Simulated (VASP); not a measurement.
Computed with PBE GGA, VASP's PBE PAW potentials (set 64) (plane waves; VASP).

Input for VASP

### POSCAR
```
BN
1
    0.0000000000     1.8394700000     1.8394700000
    1.8394700000     0.0000000000     1.8394700000
    1.8394700000     1.8394700000     0.0000000000
B N
1 1
Direct
  0.0000000000   0.0000000000   0.0000000000
  0.7500000000   0.7500000000   0.7500000000
```

**KPOINTS**
```
kpoints
0
G
 10 10 10
0 0 0
```

**INCAR**
```
SYSTEM = BN
PREC = Accurate
ENCUT = 400
EDIFF = 1E-6
NELM = 100
ALGO = Normal
LREAL = .FALSE.
LASPH = .TRUE.
ISMEAR = 0
SIGMA = 0.01
GGA = PE
LWAVE = .FALSE.
LCHARG = .FALSE.
ISIF = 2
```

POTCAR, in this order: B N (PBE.64 set). Program: vasp_std.

Output

**OSZICAR**
```
       N       E                     dE             d eps       ncg     rms          rms(c)
DAV:   1     0.575537305897E+00    0.57554E+00   -0.46356E+03   800   0.803E+02
DAV:   2    -0.182034046862E+02   -0.18779E+02   -0.18779E+02  1080   0.129E+02
DAV:   3    -0.183031208376E+02   -0.99716E-01   -0.99716E-01   864   0.122E+01
DAV:   4    -0.183031839028E+02   -0.63065E-04   -0.63065E-04  1032   0.284E-01
DAV:   5    -0.183031839166E+02   -0.13721E-07   -0.13721E-07   832   0.321E-03    0.641E+00
DAV:   6    -0.174960977692E+02    0.80709E+00   -0.34442E+00   824   0.127E+01    0.319E+00
DAV:   7    -0.174382715668E+02    0.57826E-01   -0.69441E-02   984   0.261E+00    0.190E+00
DAV:   8    -0.174253915572E+02    0.12880E-01   -0.39193E-02   856   0.178E+00    0.161E-01
DAV:   9    -0.174255329732E+02   -0.14142E-03   -0.67498E-04   776   0.239E-01    0.739E-02
DAV:  10    -0.174256226006E+02   -0.89627E-04   -0.14661E-04  1040   0.118E-01    0.150E-02
DAV:  11    -0.174256284385E+02   -0.58379E-05   -0.11299E-05   896   0.307E-02    0.850E-03
DAV:  12    -0.174256283675E+02    0.70972E-07   -0.20015E-06   408   0.103E-02
   1 F= -.17425628E+02 E0= -.17425628E+02  d E =-.603855E-43
```

OUTCAR:
```
------------------------ aborting loop because EDIFF is reached ----------------------------------------
  FORCE on cell =-STRESS in cart. coord.  units (eV):
  Direction    XX          YY          ZZ          XY          YZ          ZX
  --------------------------------------------------------------------------------------
  Total       -1.6356783     -1.6356783     -1.6356783      0.0000000     -0.0000000     -0.0000000
  in kB     -210.5233944   -210.5233944   -210.5233944      0.0000000     -0.0000000     -0.0000000
  external PRESSURE =    -210.5233944 kB  Pullay stress =       0.0000000 kB
  volume of cell :       12.45
      direct lattice vectors                 reciprocal lattice vectors
     0.000000000  1.839470000  1.839470000    -0.271817426  0.271817426  0.271817426
     1.839470000  0.000000000  1.839470000     0.271817426 -0.271817426  0.271817426
     1.839470000  1.839470000  0.000000000     0.271817426  0.271817426 -0.271817426
  FREE ENERGIE OF THE ION-ELECTRON SYSTEM (eV)
  ---------------------------------------------------
  free  energy   TOTEN  =       -17.4256283675 eV

  energy  without entropy=      -17.4256283675  energy(sigma->0) =      -17.42562837
```
(Selected blocks of OUTCAR.)

### OUTCAR
```
 val. band max:        6.7878300481   @ k =   0.0000   0.0000   0.0000

 cond. band min:      11.1723137520   @ k =   0.5000   0.5000   0.0000


 Fermi energy:         6.8819197313

 k-point     1 :       0.0000    0.0000    0.0000
  band No.  band energies     occupation
      1     -12.8797      2.00000
      2       6.7878      2.00000
      3       6.7878      2.00000
      4       6.7878      2.00000
      5      15.3435      0.00000
      6      15.3435      0.00000
      7      15.3435      0.00000
      8      16.2704      0.00000

 k-point     2 :       0.1000    0.0000    0.0000
  band No.  band energies     occupation
      1     -12.6469      2.00000
      2       5.5518      2.00000
      3       6.5373      2.00000
      4       6.5373      2.00000
      5      15.4970      0.00000
      6      15.7071      0.00000
      7      15.7071      0.00000
      8      17.1536      0.00000

 k-point     3 :       0.2000    0.0000    0.0000
  band No.  band energies     occupation
      1     -11.9633      2.00000
      2       2.9296      2.00000
      3       5.9981      2.00000
      4       5.9981      2.00000
      5      15.7355      0.00000
      6      16.4667      0.00000
      7      16.4667      0.00000
      8      18.8868      0.00000

 k-point     4 :       0.3000    0.0000    0.0000
  band No.  band energies     occupation
      1     -10.8890      2.00000
      2       0.0917      2.00000
      3       5.4436      2.00000
      4       5.4436      2.00000
      5      15.9865      0.00000
      6      17.0235      0.00000
      7      17.0235      0.00000
      8      20.3541      0.00000

 k-point     5 :       0.4000    0.0000    0.0000
  band No.  band energies     occupation
      1      -9.6269      2.00000
      2      -2.3330      2.00000
      3       5.0665      2.00000
      4       5.0666      2.00000
      5      16.1707      0.00000
      6      17.1891      0.00000
      7      17.1891      0.00000
...
```

At this cut-off the stress carries a Pulay error, which pulls relaxed volumes low.

The structure is zinc-blende (cubic) BN from a computed database, with its cell scaled up beyond the equilibrium volume and not relaxed. The large negative pressure therefore comes mostly from this stretch, and the gap is that of the stretched crystal.
